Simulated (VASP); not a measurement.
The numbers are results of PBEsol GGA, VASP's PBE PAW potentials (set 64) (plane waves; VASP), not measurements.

VASP ran on this input.

POSCAR:
```
MnC
1.0
  3.2982339248   0.0000000000   0.0000000000
 -1.6491169624   2.8563544466   0.0000000000
  0.0000000000   0.0000000000   3.8996596123
Mn C
2 2
Cartesian
 -0.0000016491   1.9042372499   3.6560399218
  1.6491186115   0.9521171967   1.7062101156
 -0.0000016491   1.9042372499   1.7059920451
  1.6491186115   0.9521171967   3.6558218513
```

**INCAR**
```
SYSTEM=MnC
NELM=100   # most electronic steps
ISMEAR=0   # Gaussian
SIGMA=0.05   # width (eV)
LORBIT=11
LWAVE=.FALSE.
LASPH=.TRUE.
ISPIN=2   # spin-polarised
EDIFF=1E-7   # SCF stop (eV)
LMAXMIX=4   # l cut-off of mixed one-centre charges
PREC=Accurate
GGA=PS   # PBEsol
MAGMOM=2*1.2 2*-0.1
ALGO=Normal   # blocked Davidson
ENCUT=520   # plane-wave cut-off (eV)
LCHARG=.FALSE.
ICHARG=11   # fixed density
LREAL=.FALSE.   # projection in real space or not
```

KPOINTS:
```
k-points along high-symmetry lines
10
Line-mode
Reciprocal
  0.000000   0.000000   0.000000 ! GAMMA
  0.500000   0.000000   0.000000 ! M

  0.500000   0.000000   0.000000 ! M
  0.333333   0.333333   0.000000 ! K

  0.333333   0.333333   0.000000 ! K
  0.000000   0.000000   0.000000 ! GAMMA

  0.000000   0.000000   0.000000 ! GAMMA
  0.000000   0.000000   0.500000 ! A

  0.000000   0.000000   0.500000 ! A
  0.500000   0.000000   0.500000 ! L

  0.500000   0.000000   0.500000 ! L
  0.333333   0.333333   0.500000 ! H

  0.333333   0.333333   0.500000 ! H
  0.000000   0.000000   0.500000 ! A

  0.500000   0.000000   0.500000 ! L
  0.500000   0.000000   0.000000 ! M

  0.333333   0.333333   0.500000 ! H
  0.333333   0.333333   0.000000 ! K
```

POTCAR, in this order: Mn_pv C (PBE.64 set). Program: vasp_std. Read from the step before: CHGCAR.

Output of the run:

### OSZICAR
```
       N       E                     dE             d eps       ncg     rms          rms(c)
DAV:   1     0.339793390406E+03    0.33979E+03   -0.20285E+04  7952   0.197E+03
DAV:   2    -0.166617632368E+02   -0.35646E+03   -0.34412E+03  8040   0.520E+02
DAV:   3    -0.376773174903E+02   -0.21016E+02   -0.20570E+02  9788   0.131E+02
DAV:   4    -0.381177151787E+02   -0.44040E+00   -0.43378E+00  8916   0.184E+01
DAV:   5    -0.381277641402E+02   -0.10049E-01   -0.10046E-01  8770   0.281E+00
DAV:   6    -0.381280694974E+02   -0.30536E-03   -0.30535E-03  8894   0.498E-01
DAV:   7    -0.381280808538E+02   -0.11356E-04   -0.11358E-04  9472   0.967E-02
DAV:   8    -0.381280813036E+02   -0.44978E-06   -0.44960E-06  8504   0.192E-02
DAV:   9    -0.381280813264E+02   -0.22812E-07   -0.21942E-07  6732   0.419E-03
   1 F= -.38128081E+02 E0= -.38126531E+02  d E =-.310136E-02  mag=     2.0919
```

OUTCAR:
```



 magnetization (x)

# of ion       s       p       d       tot
------------------------------------------
    1        0.004   0.005   1.326   1.335
    2        0.004   0.005   1.326   1.335
    3       -0.010  -0.094   0.000  -0.104
    4       -0.010  -0.094   0.000  -0.104
--------------------------------------------------
tot         -0.012  -0.178   2.652   2.462
```
(Selected blocks of OUTCAR.)

OUTCAR:
```
 val. band max:        8.9756977236   @ k =   0.5000   0.0000   0.3889

 cond. band min:       8.9805695154   @ k =   0.4444   0.0000   0.5000



 spin component 1

 k-point     1 :       0.0000    0.0000    0.0000
  band No.  band energies     occupation
      1     -40.1385      1.00000
      2     -39.9636      1.00000
      3     -39.9636      1.00000
      4     -39.8899      1.00000
      5     -39.8697      1.00000
      6     -39.8696      1.00000
      7      -5.4439      1.00000
      8      -2.0622      1.00000
      9       3.8297      1.00000
     10       3.8459      1.00000
     11       3.8459      1.00000
     12       4.0577      1.00000
     13       4.0577      1.00000
     14       6.3526      1.00000
     15       6.3527      1.00000
     16       7.4359      1.00000
     17       8.2591      1.00000
     18       8.2591      1.00000
     19      10.3794      0.00000
     20      12.1945      0.00000
     21      12.6496      0.00000
     22      12.6496      0.00000

 k-point     2 :       0.0556    0.0000    0.0000
  band No.  band energies     occupation
      1     -40.1367      1.00000
      2     -39.9644      1.00000
      3     -39.9643      1.00000
      4     -39.8915      1.00000
      5     -39.8713      1.00000
      6     -39.8694      1.00000
      7      -5.4007      1.00000
      8      -2.0530      1.00000
      9       3.8226      1.00000
     10       3.8294      1.00000
     11       3.8553      1.00000
     12       4.0355      1.00000
     13       4.1204      1.00000
     14       6.3000      1.00000
     15       6.3297      1.00000
     16       7.4700      1.00000
     17       8.2773      1.00000
     18       8.3065      1.00000
     19      10.4035      0.00000
     20      12.1640      0.00000
     21      12.4850      0.00000
     22      12.5216      0.00000

 k-point     3 :       0.1111    0.0000    0.0000
  band No.  band energies     occupation
...
```

The density is held fixed in this step, so its total energy and stress have no physical meaning. The site moments in OUTCAR are summed over the k-points of the path, not over a regular mesh, so they aren't the moments of the self-consistent state. The bands are those of a metal: the "val. band max" and "cond. band min" lines only give the levels next to the Fermi level, not the edges of a gap. The Mn moments were started parallel (ferromagnetic); no other order is compared here.

The structure was generated: MnC was put into the wurtzite type (P6_3mc), which need not be its known phase. It was relaxed first, which changed the volume by -40 %. The relaxed cell has space group P6_3/mmc and is no longer wurtzite: Mn and C lie in flat shared layers, and each atom has five unlike neighbours instead of four.
